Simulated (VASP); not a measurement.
Level of theory: optB88-vdW, VASP's PBE PAW potentials (set 64) (plane waves; VASP 6.6.1).

VASP input:

### KPOINTS
```
k-points along high-symmetry lines
10
Line-mode
Reciprocal
  0.000000   0.000000   0.000000 ! GAMMA
 -0.000000   0.500000   0.000000 ! M

 -0.000000   0.500000   0.000000 ! M
 -0.333333   0.666667   0.000000 ! K

 -0.333333   0.666667   0.000000 ! K
  0.000000   0.000000   0.000000 ! GAMMA

  0.000000   0.000000   0.000000 ! GAMMA
  0.000000   0.000000   0.500000 ! A

  0.000000   0.000000   0.500000 ! A
 -0.000000   0.500000   0.500000 ! L

 -0.000000   0.500000   0.500000 ! L
 -0.333333   0.666667   0.500000 ! H

 -0.333333   0.666667   0.500000 ! H
  0.000000   0.000000   0.500000 ! A

 -0.000000   0.500000   0.500000 ! L
 -0.000000   0.500000   0.000000 ! M

 -0.333333   0.666667   0.500000 ! H
 -0.333333   0.666667   0.000000 ! K
```

File POSCAR:
```
Tc
1
    1.3760755731    -2.3834332065    -0.0000000000
    1.3760755731     2.3834332065    -0.0000000000
    0.0000000000     0.0000000000     4.3972429192
Tc
2
Direct
  0.3333330000   0.6666670000   0.2500000000
  0.6666670000   0.3333330000   0.7500000000
```

INCAR:
```
SYSTEM = Tc
PREC = Accurate
ENCUT = 520
EDIFF = 1E-7
NELM = 100
ALGO = Normal
LREAL = .FALSE.
LASPH = .TRUE.
ISMEAR = 0
SIGMA = 0.05
GGA = BO
PARAM1 = 0.1833333333
PARAM2 = 0.22
LUSE_VDW = .TRUE.
AGGAC = 0.0
LMAXMIX = 4
LWAVE = .FALSE.
LCHARG = .FALSE.
LORBIT = 11
ICHARG = 11
```

POTCAR, in this order: Tc_pv (PBE.64 set). Program: vasp_std. Read from the step before: CHGCAR.

The run wrote:

OSZICAR:
```
       N       E                     dE             d eps       ncg     rms          rms(c)
DAV:   1     0.320003561227E+03    0.32000E+03   -0.17192E+04  3076   0.162E+03
DAV:   2    -0.637461946453E+01   -0.32638E+03   -0.32301E+03  3425   0.459E+02
DAV:   3    -0.146011105039E+02   -0.82265E+01   -0.79374E+01  3699   0.817E+01
DAV:   4    -0.146728100750E+02   -0.71700E-01   -0.70826E-01  3264   0.769E+00
DAV:   5    -0.146734912315E+02   -0.68116E-03   -0.68103E-03  3574   0.728E-01
DAV:   6    -0.146735031591E+02   -0.11928E-04   -0.11927E-04  3552   0.788E-02
DAV:   7    -0.146735033549E+02   -0.19583E-06   -0.19647E-06  3543   0.948E-03
DAV:   8    -0.146735033617E+02   -0.68476E-08   -0.48587E-08  2072   0.135E-03
   1 F= -.14673503E+02 E0= -.14670559E+02  d E =-.588886E-02
```

### OUTCAR
```
 val. band max:       12.3324238050   @ k =   0.0000   0.1667   0.0000

 cond. band min:      12.3565364576   @ k =  -0.2963   0.6481   0.5000



 k-point     1 :       0.0000    0.0000    0.0000
  band No.  band energies     occupation
      1     -27.0165      2.00000
      2     -25.9400      2.00000
      3     -25.9400      2.00000
      4     -25.7546      2.00000
      5     -25.7546      2.00000
      6     -25.7121      2.00000
      7       5.2424      2.00000
      8       7.0959      2.00000
      9      10.8875      2.00000
     10      10.8875      2.00000
     11      10.9883      2.00000
     12      11.5962      2.00000
     13      11.5962      2.00000
     14      12.2509      1.99334
     15      12.2510      1.99332
     16      14.2854      0.00000
     17      14.9046      0.00000

 k-point     2 :       0.0000    0.0556    0.0000
  band No.  band energies     occupation
      1     -27.0042      2.00000
      2     -25.9674      2.00000
      3     -25.9490      2.00000
      4     -25.7831      2.00000
      5     -25.7583      2.00000
      6     -25.7173      2.00000
      7       5.3582      2.00000
      8       7.1903      2.00000
      9      10.6088      2.00000
     10      10.9854      2.00000
     11      11.2348      2.00000
     12      11.5354      2.00000
     13      11.6873      2.00000
     14      12.1208      2.00000
     15      12.1728      2.00000
     16      13.4501      0.00000
     17      14.9548      0.00000

 k-point     3 :       0.0000    0.1111    0.0000
  band No.  band energies     occupation
      1     -26.9683      2.00000
      2     -26.0465      2.00000
      3     -25.9747      2.00000
      4     -25.8646      2.00000
      5     -25.7695      2.00000
      6     -25.7333      2.00000
      7       5.6924      2.00000
      8       7.4493      2.00000
      9      10.2455      2.00000
     10      11.2747      2.00000
     11      11.3353      2.00000
     12      11.5858      2.00000
...
```

The density is held fixed in this step, so its total energy and stress have no physical meaning. The Fermi level and occupations come from the k-points of the path alone. Tc is a metal: the "band max" and "band min" in the log are just the nearest sampled levels below and above that Fermi level, not the edges of a gap.

The compound is Tc in the hcp structure. It was relaxed first.
